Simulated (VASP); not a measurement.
Method: PBE GGA, VASP's PBE PAW potentials (set 64) (plane waves; VASP 6.6.1).

A VASP calculation is set up with these files.

**INCAR**
```
# general
SYSTEM  = Ir(110) slab
PREC    = Normal
ENCUT   = 400   # plane-wave cut-off (eV)
LREAL   = .FALSE.
LASPH   = .TRUE.

# electronic loop
EDIFF   = 1E-5
NELM    = 100   # most electronic steps
NELMIN  = 4
ALGO    = Normal   # blocked Davidson
LMAXMIX = 6

# smearing
ISMEAR  = 1
SIGMA   = 0.1   # width (eV)

# functional
GGA     = PE   # PBE

# ions
IBRION  = 2   # conjugate gradients
NSW     = 50   # most ionic steps
ISIF    = 2   # forces and stress, cell fixed
EDIFFG  = -0.03   # ionic stop

# output
LWAVE   = .TRUE.
LCHARG  = .FALSE.

# other
LDIPOL  = .TRUE.
IDIPOL  = 3
DIPOL   = 0.5 0.5 0.5
```

### KPOINTS
```
Automatic
0
Gamma
10 7 1
```

### POSCAR
```
Ir(110) slab
1.0
  2.7377969646   0.0000000000   0.0000000000
  0.0000000000   3.8718296550   0.0000000000
  0.0000000000   0.0000000000  31.5511163772
Ir
12
Cartesian
  0.0000000000   0.0000000000   8.2466099409
  1.3688984823   1.9359148275   9.6155182271
  0.0000000000   0.0000000000  10.9844265134
  1.3688984823   1.9359148275  12.3533032485
  0.0000000000   0.0000000000  13.7222115348
  1.3688984823   1.9359148275  15.0911198210
  0.0000000000   0.0000000000  16.4599965562
  1.3688984823   1.9359148275  17.8289048424
  0.0000000000   0.0000000000  19.1978131287
  1.3688984823   1.9359148275  20.5666898638
  0.0000000000   0.0000000000  21.9355981501
  1.3688984823   1.9359148275  23.3045064363
```

POTCAR, in this order: Ir (PBE.64 set). Program: vasp_std.

The run wrote:

File OSZICAR:
```
...
DAV:   1    -0.102370803678E+03   -0.10288E-01   -0.70233E+00  3072   0.862E+00    0.428E-01
DAV:   2    -0.102392824541E+03   -0.22021E-01   -0.14203E-01  4752   0.233E+00    0.109E+00
DAV:   3    -0.102385504379E+03    0.73202E-02   -0.58328E-02  5104   0.221E+00    0.725E-01
DAV:   4    -0.102381433281E+03    0.40711E-02   -0.12707E-02  5296   0.972E-01    0.421E-01
DAV:   5    -0.102380830963E+03    0.60232E-03   -0.18191E-03  4848   0.321E-01    0.290E-01
DAV:   6    -0.102381183974E+03   -0.35301E-03   -0.32379E-03  5152   0.382E-01    0.308E-01
DAV:   7    -0.102380447040E+03    0.73693E-03   -0.29615E-03  5400   0.443E-01    0.998E-02
DAV:   8    -0.102380372125E+03    0.74915E-04   -0.60562E-04  5272   0.180E-01    0.407E-02
DAV:   9    -0.102380356613E+03    0.15512E-04   -0.10523E-04  4320   0.782E-02    0.205E-02
DAV:  10    -0.102380357058E+03   -0.44491E-06   -0.17068E-05  1912   0.361E-02
   4 F= -.10238036E+03 E0= -.10237951E+03  d E =-.198441E-01
       N       E                     dE             d eps       ncg     rms          rms(c)
DAV:   1    -0.102380590134E+03   -0.23352E-03   -0.14700E+00  3072   0.394E+00    0.197E-01
DAV:   2    -0.102386487224E+03   -0.58971E-02   -0.31325E-02  4792   0.116E+00    0.612E-01
DAV:   3    -0.102383406740E+03    0.30805E-02   -0.15300E-02  5032   0.114E+00    0.301E-01
DAV:   4    -0.102382748741E+03    0.65800E-03   -0.22279E-03  5112   0.391E-01    0.197E-01
DAV:   5    -0.102382634089E+03    0.11465E-03   -0.32781E-04  4600   0.135E-01    0.146E-01
DAV:   6    -0.102382670420E+03   -0.36331E-04   -0.59425E-04  5088   0.164E-01    0.134E-01
DAV:   7    -0.102382529695E+03    0.14073E-03   -0.68990E-04  5416   0.210E-01    0.354E-02
DAV:   8    -0.102382524079E+03    0.56156E-05   -0.14308E-04  4816   0.912E-02    0.238E-02
DAV:   9    -0.102382519313E+03    0.47666E-05   -0.14939E-05  2032   0.401E-02
   5 F= -.10238252E+03 E0= -.10238171E+03  d E =-.220064E-01
       N       E                     dE             d eps       ncg     rms          rms(c)
DAV:   1    -0.102383244967E+03   -0.72089E-03   -0.82393E-01  3072   0.295E+00    0.134E-01
DAV:   2    -0.102388208313E+03   -0.49633E-02   -0.20952E-02  4928   0.994E-01    0.618E-01
DAV:   3    -0.102384514640E+03    0.36937E-02   -0.87611E-03  4728   0.875E-01    0.178E-01
DAV:   4    -0.102384407862E+03    0.10678E-03   -0.86059E-04  4776   0.232E-01    0.127E-01
DAV:   5    -0.102384413364E+03   -0.55022E-05   -0.19017E-04  4512   0.104E-01    0.137E-01
DAV:   6    -0.102384468866E+03   -0.55502E-04   -0.43254E-04  4984   0.150E-01    0.114E-01
DAV:   7    -0.102384305913E+03    0.16295E-03   -0.57353E-04  5104   0.178E-01    0.296E-02
DAV:   8    -0.102384301881E+03    0.40317E-05   -0.70548E-05  3304   0.641E-02
   6 F= -.10238430E+03 E0= -.10238353E+03  d E =-.178257E-02
       N       E                     dE             d eps       ncg     rms          rms(c)
DAV:   1    -0.102384319270E+03   -0.13357E-04   -0.29214E-02  3080   0.556E-01    0.366E-02
DAV:   2    -0.102385034112E+03   -0.71484E-03   -0.18834E-03  5392   0.355E-01    0.253E-01
DAV:   3    -0.102384361457E+03    0.67266E-03   -0.14806E-03  5344   0.339E-01    0.316E-02
DAV:   4    -0.102384360293E+03    0.11640E-05   -0.75258E-05  3584   0.616E-02
   7 F= -.10238436E+03 E0= -.10238361E+03  d E =-.184098E-02
       N       E                     dE             d eps       ncg     rms          rms(c)
DAV:   1    -0.102384356743E+03    0.47146E-05   -0.27905E-03  3088   0.176E-01    0.196E-02
DAV:   2    -0.102384363868E+03   -0.71255E-05   -0.56299E-05  3312   0.500E-02    0.227E-02
DAV:   3    -0.102384369928E+03   -0.60601E-05   -0.42488E-05  2416   0.619E-02    0.375E-02
DAV:   4    -0.102384361938E+03    0.79899E-05   -0.17442E-05  2248   0.466E-02
   8 F= -.10238436E+03 E0= -.10238363E+03  d E =-.184263E-02
       N       E                     dE             d eps       ncg     rms          rms(c)
DAV:   1    -0.102384361778E+03    0.81503E-05   -0.92521E-04  3088   0.993E-02    0.175E-02
DAV:   2    -0.102384398013E+03   -0.36235E-04   -0.13909E-04  3768   0.880E-02    0.577E-02
DAV:   3    -0.102384381129E+03    0.16884E-04   -0.16767E-04  3368   0.112E-01    0.441E-02
DAV:   4    -0.102384361635E+03    0.19494E-04   -0.42330E-05  2504   0.702E-02    0.752E-03
DAV:   5    -0.102384361970E+03   -0.33479E-06   -0.65429E-06  1832   0.160E-02
   9 F= -.10238436E+03 E0= -.10238361E+03  d E =-.184266E-02
       N       E                     dE             d eps       ncg     rms          rms(c)
DAV:   1    -0.102384632449E+03   -0.27081E-03   -0.13630E-01  3072   0.120E+00    0.414E-02
DAV:   2    -0.102384897323E+03   -0.26487E-03   -0.20695E-03  4728   0.283E-01    0.912E-02
DAV:   3    -0.102384858695E+03    0.38628E-04   -0.50820E-04  5112   0.205E-01    0.108E-01
DAV:   4    -0.102384820411E+03    0.38284E-04   -0.34565E-05  2368   0.534E-02    0.788E-02
DAV:   5    -0.102384819639E+03    0.77164E-06   -0.17256E-05  2096   0.393E-02
  10 F= -.10238482E+03 E0= -.10238403E+03  d E =-.457669E-03
       N       E                     dE             d eps       ncg     rms          rms(c)
DAV:   1    -0.102383799048E+03    0.10214E-02   -0.12267E+00  3072   0.359E+00    0.141E-01
DAV:   2    -0.102386104846E+03   -0.23058E-02   -0.18306E-02  4784   0.843E-01    0.270E-01
DAV:   3    -0.102385931321E+03    0.17353E-03   -0.51573E-03  5408   0.656E-01    0.357E-01
DAV:   4    -0.102385798520E+03    0.13280E-03   -0.30945E-04  3664   0.107E-01    0.325E-01
DAV:   5    -0.102385602123E+03    0.19640E-03   -0.55907E-04  5272   0.166E-01    0.287E-01
DAV:   6    -0.102385170467E+03    0.43166E-03   -0.12305E-03  5624   0.303E-01    0.109E-01
DAV:   7    -0.102385046636E+03    0.12383E-03   -0.55300E-04  4496   0.130E-01    0.949E-02
DAV:   8    -0.102385036456E+03    0.10180E-04   -0.96417E-05  4344   0.778E-02    0.865E-02
DAV:   9    -0.102385034026E+03    0.24297E-05   -0.15041E-05  1896   0.297E-02
  11 F= -.10238503E+03 E0= -.10238424E+03  d E =-.672056E-03
       N       E                     dE             d eps       ncg     rms          rms(c)
DAV:   1    -0.102385001647E+03    0.34809E-04   -0.10170E-01  3072   0.103E+00    0.494E-02
DAV:   2    -0.102385604544E+03   -0.60290E-03   -0.26148E-03  5000   0.383E-01    0.213E-01
DAV:   3    -0.102385144078E+03    0.46047E-03   -0.11101E-03  5184   0.292E-01    0.665E-02
DAV:   4    -0.102385124597E+03    0.19482E-04   -0.14122E-04  4400   0.104E-01    0.408E-02
DAV:   5    -0.102385120487E+03    0.41103E-05   -0.12823E-05  2032   0.282E-02
  12 F= -.10238512E+03 E0= -.10238432E+03  d E =-.758517E-03
       N       E                     dE             d eps       ncg     rms          rms(c)
DAV:   1    -0.102385027887E+03    0.96710E-04   -0.83892E-02  3072   0.943E-01    0.501E-02
DAV:   2    -0.102385795050E+03   -0.76716E-03   -0.24932E-03  4928   0.412E-01    0.243E-01
DAV:   3    -0.102385120367E+03    0.67468E-03   -0.17455E-03  5432   0.369E-01    0.767E-02
DAV:   4    -0.102385126152E+03   -0.57849E-05   -0.87288E-05  3488   0.524E-02
  13 F= -.10238513E+03 E0= -.10238438E+03  d E =-.764182E-03
       N       E                     dE             d eps       ncg     rms          rms(c)
DAV:   1    -0.102385210257E+03   -0.89890E-04   -0.80419E-02  3072   0.890E-01    0.834E-02
DAV:   2    -0.102386819924E+03   -0.16097E-02   -0.41527E-03  5416   0.489E-01    0.374E-01
DAV:   3    -0.102385496458E+03    0.13235E-02   -0.54251E-03  5312   0.646E-01    0.150E-01
DAV:   4    -0.102385340116E+03    0.15634E-03   -0.44716E-04  5064   0.155E-01    0.819E-02
DAV:   5    -0.102385301285E+03    0.38831E-04   -0.76049E-05  3528   0.738E-02    0.492E-02
DAV:   6    -0.102385301960E+03   -0.67475E-06   -0.93708E-05  3880   0.695E-02
  14 F= -.10238530E+03 E0= -.10238450E+03  d E =-.175808E-03
```

**OUTCAR**
```
------------------------ aborting loop because EDIFF is reached ----------------------------------------
  FORCE on cell =-STRESS in cart. coord.  units (eV):
  Direction    XX          YY          ZZ          XY          YZ          ZX
  --------------------------------------------------------------------------------------
  Total       -7.2863291     -1.4234439     -0.6247573      0.0000000      0.0000000      0.0000000
  in kB      -34.9049610     -6.8189690     -2.9928828      0.0000000      0.0000000      0.0000000
  external PRESSURE =     -14.9056042 kB  Pullay stress =       0.0000000 kB
  volume of cell :      334.45
      direct lattice vectors                 reciprocal lattice vectors
     2.737796965  0.000000000  0.000000000     0.365257180  0.000000000  0.000000000
     0.000000000  3.871829655  0.000000000     0.000000000  0.258275825  0.000000000
     0.000000000  0.000000000 31.551116377     0.000000000  0.000000000  0.031694600
 POSITION                                       TOTAL-FORCE (eV/Angst)
 -----------------------------------------------------------------------------------
      0.00000      0.00000      8.36619         0.000000      0.000000      0.017154
      1.36890      1.93591      9.53622         0.000000      0.000000      0.021255
      0.00000      0.00000     11.00295         0.000000      0.000000      0.005294
      1.36890      1.93591     12.34893         0.000000      0.000000      0.005429
      0.00000      0.00000     13.70645         0.000000      0.000000      0.002942
      1.36890      1.93591     15.08154         0.000000      0.000000     -0.002971
      0.00000      0.00000     16.46958         0.000000      0.000000      0.002971
      1.36890      1.93591     17.84466         0.000000      0.000000     -0.002942
      0.00000      0.00000     19.20218         0.000000      0.000000     -0.005429
      1.36890      1.93591     20.54816         0.000000      0.000000     -0.005294
      0.00000      0.00000     22.01490         0.000000      0.000000     -0.021255
      1.36890      1.93591     23.18493         0.000000      0.000000     -0.017154
 -----------------------------------------------------------------------------------
    total drift:                                0.000000      0.000000     -0.000000
  FREE ENERGIE OF THE ION-ELECTRON SYSTEM (eV)
  ---------------------------------------------------
  free  energy   TOTEN  =      -102.3853019600 eV

  energy  without entropy=     -102.3828967001  energy(sigma->0) =     -102.38450021

 reached required accuracy - stopping structural energy minimisation
```
(Selected blocks of OUTCAR.)

File CONTCAR:
```
Ir(110) slab
   1.00000000000000
     2.7377969646000002    0.0000000000000000    0.0000000000000000
     0.0000000000000000    3.8718296550000000    0.0000000000000000
     0.0000000000000000    0.0000000000000000   31.5511163771999996
  Ir
    12
Direct
     0.0000000000000000    0.0000000000000000    0.2651629487158418
     0.5000000000000000    0.5000000000000000    0.3022465925801989
     0.0000000000000000    0.0000000000000000    0.3487342145496113
     0.5000000000000000    0.5000000000000000    0.3913945409368662
     0.0000000000000000    0.0000000000000000    0.4344205300788736
     0.5000000000000000    0.5000000000000000    0.4780032676117217
     0.0000000000000000    0.0000000000000000    0.5219967323882782
     0.5000000000000000    0.5000000000000000    0.5655794699211263
     0.0000000000000000    0.0000000000000000    0.6086054590631339
     0.5000000000000000    0.5000000000000000    0.6512657854503886
     0.0000000000000000    0.0000000000000000    0.6977534074198011
     0.5000000000000000    0.5000000000000000    0.7348370512841583
```

The cell is a thin slab with vacuum, built from Ir (fcc): (110) face.
